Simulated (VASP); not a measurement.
All values below come from r2SCAN meta-GGA, VASP's PBE PAW potentials (set 64) (plane waves; VASP).

Input for VASP

POSCAR:
```
Cu3Au
1
    3.7379707346    -0.0000000000    -0.0000000000
    0.0000000000     3.7379707346     0.0000000000
    0.0000000000     0.0000000000     3.7379707346
Cu Au
3 1
Direct
  0.0000000000   0.5000000000   0.5000000000
  0.5000000000   0.0000000000   0.5000000000
  0.5000000000   0.5000000000   0.0000000000
  0.0000000000   0.0000000000   0.0000000000
```

**INCAR**
```
# general
SYSTEM =Cu3Au
PREC   =Accurate
ENCUT  =400   # plane-wave cut-off (eV)
LREAL  =.FALSE.   # projection in real space or not
LASPH  =.TRUE.

# electronic loop
EDIFF  =1E-6
NELM   =100   # most electronic steps
ALGO   =Normal
LMAXMIX=6   # l cut-off of mixed one-centre charges
LMIXTAU=.TRUE.

# smearing
ISMEAR =1   # Methfessel-Paxton
SIGMA  =0.1

# functional
METAGGA=R2SCAN

# ions
IBRION =2   # conjugate gradients
NSW    =60
ISIF   =3   # ions, shape and volume
EDIFFG =-0.02   # ionic stop

# output
LWAVE  =.FALSE.
LCHARG =.FALSE.
```

File KPOINTS:
```
K-points
0
G
8 8 8
0 0 0
```

POTCAR, in this order: Cu Au (PBE.64 set). Program: vasp_std.

### Question
What will the output report for the number of irreducible k-points (NKPTS), number of bands (NBANDS), largest plane-wave count, number of space-group operations, FFT grid (NGX, NGY, NGZ)?

### Answer

```json
{
 "number of irreducible k-points (NKPTS)": "35",
 "number of bands (NBANDS)": "26",
 "largest_plane_wave_count": "968",
 "number_of_space_group_operations": "48",
 "FFT grid (NGX, NGY, NGZ)": "24 × 24 × 24"
}
```

The compound is Cu3Au in the L1_2 structure. It was relaxed first. The start is the result of an earlier pass.
